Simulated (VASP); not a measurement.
AlAs (zinc blende): the PBEsol highest Γ mode (no LO-TO splitting) against the volume, with the cell scaled uniformly; PBEsol's own equilibrium is at 22.921 Å³/atom. VASP (PAW), 400 eV cut-off, 10×10×10 Γ-centred mesh, Gaussian smearing of 0.010 eV, potentials Al As. The run at 20.171 Å³/atom has a finer mesh, 13×13×13. Fit ln ω as a straight line in ln V.

| V (Å³/atom) | ln(ω/cm⁻¹) |
|---|---|
| 20.171 | 6.0143 |
| 20.858 | 5.9762 |
| 21.546 | 5.9390 |
| 22.234 | 5.9028 |
| 22.921 | 5.8676 |
| 23.609 | 5.8332 |

Problem. Fit the rows as the text says and predict the value at 24.297.

Solution. The slope is -1.15, a mode Grüneisen parameter of 1.15. The line misses the rows by up to 0.0003 and gives 5.8005 at 24.297. The run gave 5.7997, -0.0008 from the line.

Left out are failed runs and those whose mesh is unfit for this quantity.

The compound is AlAs in the zinc blende structure.
